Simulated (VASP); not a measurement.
# NbB2 (P6/mmm) in VASP: a series of runs

NbB2 is run at these levels: PBE; tasks: single point.

Everything below comes from runs of VASP 6.6.1. Logs are shortened: lines on timing, memory, paths and dates and some standing lists are left out, and cuts for length are marked.

### Step 1. The cell of the first run

Symmetry: P6/mmm, No. 191, hexagonal system. Conventional cell: a = 3.120 Å, b = 3.120 Å, c = 3.321 Å, α = 90.00°, β = 90.00°, γ = 120.00°. Nb (site symmetry 6/mmm) has 12 B at 2.45 Å and 8 Nb at 3.12 to 3.32 Å within 3.4 Å. B (site symmetry -6m2) has 3 B at 1.80 Å and 6 Nb at 2.45 Å within 2.5 Å.

### Step 2. Single point, PBE

INCAR

```
ALGO     = Normal         # electronic algorithm
EDIFF    = 1E-6           # SCF threshold, eV
ENCUT    = 520            # plane-wave cutoff, eV
GGA      = PE             # functional
ISIF     = 2              # what is computed and relaxed
ISMEAR   = -1             # smearing method
LASPH    = True           # aspherical terms in the spheres
LCHARG   = False          # write CHGCAR
LREAL    = False          # projectors in reciprocal space
LWAVE    = False          # write WAVECAR
NBANDS   = 16             # bands
NELM     = 60             # most SCF steps
PREC     = Accurate       # precision mode
SIGMA    = 0.1            # smearing width, eV
```

KPOINTS

```
k-points
0
Gamma
  12 12 9
```

POSCAR

```
NbB2
1.0
    3.1200000000      0.0000000000      0.0000000000
   -1.5600000000      2.7019992598      0.0000000000
    0.0000000000      0.0000000000      3.3208800256
Nb B
1 2
Direct
    0.0000000000      0.0000000000      0.0000000000
    0.3333333333      0.6666666667      0.5000000000
    0.6666666667      0.3333333333      0.5000000000
```

Potentials or basis: VASP PAW PBE potentials, release 64 (Nb_sv, B).

Command:

```console
> cat potpaw_PBE.64/Nb_sv/POTCAR potpaw_PBE.64/B/POTCAR > POTCAR
> mpirun -np 1 vasp_std > vasp.out
```

OUTCAR:

```text
EDIFF = 1E-6
   ENCUT = 520
   GGA = PE
   ISIF = 2
   ISMEAR = -1
   LASPH = True
   LREAL = False
   NELM = 60
   PREC = Accurate

 ion  position               nearest neighbor table
   1  0.000  0.000  0.000-   2 2.45   3 2.45   2 2.45   3 2.45   2 2.45   2 2.45   3 2.45   3 2.45
                             3 2.45   3 2.45   2 2.45   2 2.45
   2  0.333  0.667  0.500-   3 1.80   3 1.80   3 1.80   1 2.45   1 2.45   1 2.45   1 2.45   1 2.45
                             1 2.45
   3  0.667  0.333  0.500-   2 1.80   2 1.80   2 1.80   1 2.45   1 2.45   1 2.45   1 2.45   1 2.45
                             1 2.45

  LATTYP: Found a hexagonal cell.
 ALAT       =     3.1200000000
 C/A-ratio  =     1.0643846236

  Lattice vectors:

 A1 = (   3.1200000000,   0.0000000000,   0.0000000000)
 A2 = (  -1.5600000000,   2.7019992598,   0.0000000000)
 A3 = (   0.0000000000,   0.0000000000,   3.3208800256)

Analysis of symmetry for initial positions (statically):
=====================================================================
 Subroutine PRICEL returns:
 Original cell was already a primitive cell.

 Routine SETGRP: Setting up the symmetry group for a
 hexagonal supercell.

 Subroutine GETGRP returns: Found 24 space group operations
 (whereof 24 operations were pure point group operations)
 out of a pool of 24 trial point group operations.

The static configuration has the point symmetry D_6h.

Analysis of symmetry for dynamics (positions and initial velocities):
=====================================================================
 Subroutine PRICEL returns:
 Original cell was already a primitive cell.

 Routine SETGRP: Setting up the symmetry group for a
 hexagonal supercell.

 Subroutine GETGRP returns: Found 24 space group operations
 (whereof 24 operations were pure point group operations)
 out of a pool of 24 trial point group operations.

The dynamic configuration has the point symmetry D_6h.

 Subroutine INISYM returns: Found 24 space group operations
 (whereof 24 operations are pure point group operations),
 and found     1 'primitive' translations

----------------------------------------------------------------------------------------

                                     Primitive cell

  volume of cell :      27.9958

  direct lattice vectors                    reciprocal lattice vectors
     3.120000000  0.000000000  0.000000000     0.320512821  0.185048163  0.000000000
    -1.560000000  2.701999260  0.000000000     0.000000000  0.370096326  0.000000000
     0.000000000  0.000000000  3.320880026     0.000000000  0.000000000  0.301125001

  length of vectors
     3.120000000  3.120000000  3.320880026     0.370096326  0.370096326  0.301125001

  position of ions in fractional coordinates (direct lattice)
     0.000000000  0.000000000  0.000000000
     0.333333333  0.666666667  0.500000000
     0.666666667  0.333333333  0.500000000

  ion indices of the primitive-cell ions
   primitive index   ion index
                 1           1
                 2           2
                 3           3

----------------------------------------------------------------------------------------

 KPOINTS: k-points

Automatic generation of k-mesh.
 Grid dimensions read from file:
 generate k-points for:   12   12    9

 Generating k-lattice:

  Cartesian coordinates                     Fractional coordinates (reciprocal lattice)
     0.026709402  0.015420680  0.000000000     0.083333333  0.000000000  0.000000000
     0.000000000  0.030841361  0.000000000     0.000000000  0.083333333  0.000000000
     0.000000000  0.000000000  0.033458333     0.000000000  0.000000000  0.111111111

  Length of vectors
     0.030841361  0.030841361  0.033458333

  Shift w.r.t. Gamma in fractional coordinates (k-lattice)
     0.000000000  0.000000000  0.000000000

 Subroutine IBZKPT returns following result:
 ===========================================

 Found     95 irreducible k-points:

 Following reciprocal coordinates:
            Coordinates               Weight
  0.000000  0.000000  0.000000      1.000000
  0.083333  0.000000  0.000000      6.000000
  0.166667  0.000000  0.000000      6.000000
  0.250000  0.000000  0.000000      6.000000
  0.333333  0.000000  0.000000      6.000000
  0.416667  0.000000  0.000000      6.000000
[... 16 lines left out ...]
  0.250000  0.000000  0.111111     12.000000
  0.333333  0.000000  0.111111     12.000000
 [... further k-points ...]
   k-points           NKPTS =     95   k-points in BZ     NKDIM =     95   number of bands    NBANDS=     16
   number of dos      NEDOS =    301   number of ions     NIONS =      3
   total plane-waves  NPLWV =  16128
   dimension x,y,z NGX =    24 NGY =   24 NGZ =   28
   dimension x,y,z NGXF=    48 NGYF=   48 NGZF=   56
   ions per type =               1   2
   NGX,Y,Z   is equivalent  to a cutoff of  12.79, 12.79, 14.02 a.u.
   NGXF,Y,Z  is equivalent  to a cutoff of  25.58, 25.58, 28.03 a.u.
 SYSTEM =  unknown system
   PREC   = accura    normal or accurate (medium, high low for compatibility)
   ISTART =      0    job   : 0-new  1-cont  2-samecut
   ICHARG =      2    charge: 1-file 2-atom 10-const
   ISPIN  =      1    spin polarized calculation?
   LNONCOLLINEAR =      F non collinear calculations
   LSORBIT =      F    spin-orbit coupling
   LASPH  =      T    aspherical Exc in radial PAW
   ENCUT  =  520.0 eV  38.22 Ry    6.18 a.u.   5.80  5.80  6.17*2*pi/ulx,y,z
   NELM   =     60;   NELMIN=  2; NELMDL= -5     # of ELM steps
   EDIFF  = 0.1E-05   stopping-criterion for ELM
   LREAL  =      F    real-space projection
   EDIFFG = 0.1E-04   stopping-criterion for IOM
   NSW    =      0    number of steps for IOM
   IBRION =     -1    ionic relax: 0-MD 1-quasi-New 2-CG
   NFREE  =      0    steps in history (QN), initial steepest desc. (CG)
   ISIF   =      2    stress and relaxation
   ISYM   =      2    0-nonsym 1-usesym 2-fastsym
   POTIM  = 0.5000    time-step for ionic-motion
   TEBEG  =    0.0;   TEEND  =   0.0 temperature during run
   PSTRESS=    0.0 pullay stress
   NELECT =      19.0000    total number of electrons
   NUPDOWN=      -1.0000    fix difference up-down
   EMIN   =  10.00;   EMAX   =-10.00  energy-range for DOS
   EFERMI =   0.00;   METHOD = LEGACY
   ISMEAR =    -1;   SIGMA  =   0.10  broadening in eV -4-tet -1-fermi 0-gaus
   EFERMI_NEDOS =   21; number of points for ismear=-14 and -15
   IALGO  =     38    algorithm
   IMIX   =      4    mixing-type and parameters
     AMIX     =   0.40;   BMIX     =  1.00
     AMIX_MAG =   1.60;   BMIX_MAG =  1.00
  volume/ion in A,a.u.               =       9.33        62.98
  Fermi-wavevector in a.u.,A,eV,Ry     =   1.438672  2.718695 28.161015  2.069776
  Thomas-Fermi vector in A             =   2.557612
   LORBIT       =      0    0 simple, 1 ext, 2 COOP (PROOUT), +10 PAW based schemes
   GGA     = PE    functional components
   LHFCALC =     F    Hartree Fock is set to
   AEXX    =    0.0000 exact exchange contribution
   IVDW    =     0    specifies the selected vdW correction
   LEPSILON=     F    determine dielectric tensor
   LRPA    =     F    only Hartree local field effects (RPA)
 non-spin polarized calculation
  energy-cutoff  :      520.00
  volume of cell :       28.00
 maximum number of plane-waves:       765
 NGX is ok and might be reduce to    24
   NGX = 11   NGY = 11   NGZ = 13

 number of electron      19.0000001 magnetization

 Free energy of the ion-electron system (eV)
  ---------------------------------------------------
  ext. energy  EPLUGINS =         0.00000000
  ---------------------------------------------------
  free energy    TOTEN  =       -25.84309887 eV

  energy without entropy =      -25.80913796  energy(sigma->0) =      -25.82611841

 E-fermi :  12.3804     XC(G=0): -13.0235

 val. band max:       12.3660233309   @ k =   0.2500   0.0000   0.2222
 cond. band min:      12.3959060031   @ k =   0.2500   0.1667   0.0000
 fundamental gap:      0.0298826722
 Fermi energy:        12.3804272642

 k-point     1 :       0.0000    0.0000    0.0000
  band No.  band energies     occupation
      1     -43.4129      2.00000
      2     -19.5758      2.00000
      3     -19.1586      2.00000
      4     -19.1586      2.00000
      5      -1.8353      2.00000
      6       8.0850      2.00000
[... 8 lines left out ...]
     15      16.5931      0.00000
     16      16.5931      0.00000

 k-point     2 :       0.0833    0.0000    0.0000
  band No.  band energies     occupation
      1     -43.4075      2.00000
      2     -19.5678      2.00000
      3     -19.2078      2.00000
      4     -19.1697      2.00000
      5      -1.6947      2.00000
      6       7.7238      2.00000
[... 8 lines left out ...]
     15      17.2704      0.00000
     16      17.5770      0.00000

 k-point     3 :       0.1667    0.0000    0.0000
  band No.  band energies     occupation
      1     -43.3926      2.00000
      2     -19.5461      2.00000
      3     -19.3401      2.00000
      4     -19.1997      2.00000
      5      -1.2871      2.00000
      6       6.8426      2.00000
[... 8 lines left out ...]
     15      18.5269      0.00000
     16      18.6343      0.00000

 k-point     4 :       0.2500    0.0000    0.0000
  band No.  band energies     occupation
      1     -43.3722      2.00000
      2     -19.5166      2.00000
      3     -19.5161      2.00000
      4     -19.2404      2.00000
      5      -0.6486      2.00000
      6       5.7440      2.00000
[... 8 lines left out ...]
     15      18.4945      0.00000
     16      20.3779      0.00000
[... 324 lines left out ...]
 k-point    22 :       0.1667    0.0000    0.1111
  band No.  band energies     occupation
      1     -43.3901      2.00000
      2     -19.5869      2.00000
      3     -19.3356      2.00000
      4     -19.1961      2.00000
      5      -1.1153      2.00000
      6       6.8716      2.00000
[... 8 lines left out ...]
     15      18.3111      0.00000
     16      19.3124      0.00000

 k-point    23 :       0.2500    0.0000    0.1111
  band No.  band energies     occupation
      1     -43.3697      2.00000
      2     -19.5567      2.00000
      3     -19.5101      2.00000
      4     -19.2365      2.00000
      5      -0.5051      2.00000
      6       5.7094      2.00000
[... 8 lines left out ...]
     15      18.9715      0.00000
     16      20.6132      0.00000

 k-point    24 :       0.3333    0.0000    0.1111
  band No.  band energies     occupation
      1     -43.3492      2.00000
      2     -19.6827      2.00000
      3     -19.5236      2.00000
      4     -19.2766      2.00000
      5       0.2808      2.00000
      6       4.5122      2.00000
[... 8 lines left out ...]
     15      18.9505      0.00000
     16      22.0635      0.00000

 [... further k-points ...]

------------------------ aborting loop because EDIFF is reached ----------------------------------------

  FORCE on cell =-STRESS in cart. coord.  units (eV):
  Direction    XX          YY          ZZ          XY          YZ          ZX
  --------------------------------------------------------------------------------------
  -------------------------------------------------------------------------------------
  Total       -0.4515751     -0.4515751     -0.0778090     -0.0000000      0.0000000      0.0000000
  in kB      -25.8432773    -25.8432773     -4.4529442     -0.0000000      0.0000000      0.0000000
  external PRESSURE =     -18.7131663 kB  Pullay stress =       0.0000000 kB

 VOLUME and BASIS-vectors are now :
 -----------------------------------------------------------------------------
  energy-cutoff  :      520.00
  volume of cell :       28.00
      direct lattice vectors                 reciprocal lattice vectors
     3.120000000  0.000000000  0.000000000     0.320512821  0.185048163  0.000000000
    -1.560000000  2.701999260  0.000000000     0.000000000  0.370096326  0.000000000
     0.000000000  0.000000000  3.320880026     0.000000000  0.000000000  0.301125001

 POSITION                                       TOTAL-FORCE (eV/Angst)
 -----------------------------------------------------------------------------------
      0.00000      0.00000      0.00000        -0.000000      0.000000      0.000000
     -0.00000      1.80133      1.66044        -0.000000     -0.000000      0.000000
      1.56000      0.90067      1.66044         0.000000      0.000000      0.000000
 -----------------------------------------------------------------------------------
    total drift:                               -0.000000      0.000000      0.000000

  FREE ENERGIE OF THE ION-ELECTRON SYSTEM (eV)
  ---------------------------------------------------
  free  energy   TOTEN  =       -25.8430988695 eV

  energy  without entropy=      -25.8091379553  energy(sigma->0) =      -25.82611841
```

Wall time 86 s (1 thread of AMD EPYC 7R13, shared host); peak memory 0.14 GiB.

Results:

```yaml
Free_energy: -25.8431 eV
Pressure: -1.9 GPa
Band_gap_on_the_k_mesh: zero (an odd number of electrons rules out a gap without spin polarisation)
```

Levels at points of the mesh, in eV from the Fermi level:
| k point | band 5 | band 6 | band 7 | band 8 | band 9 | band 10 | band 11 | band 12 | band 13 | band 14 |
| --- | --- | --- | --- | --- | --- | --- | --- | --- | --- | --- |
| (0.00, 0.00, 0.00) | -14.22 | -4.30 | -4.30 | -4.20 | -3.11 | 1.22 | 1.22 | 3.10 | 3.10 | 4.19 |
| (0.50, 0.00, 0.00) | -10.45 | -9.81 | -5.10 | -4.39 | -4.23 | 0.32 | 1.73 | 2.47 | 3.07 | 5.96 |

Caveat: an odd number of electrons without spin polarisation forces a metal; a magnetic or distorted state may lie lower.

(Continued in part 2 of 2.)

The gap in the log of VASP goes by the Fermi energy; the results here count the filled bands.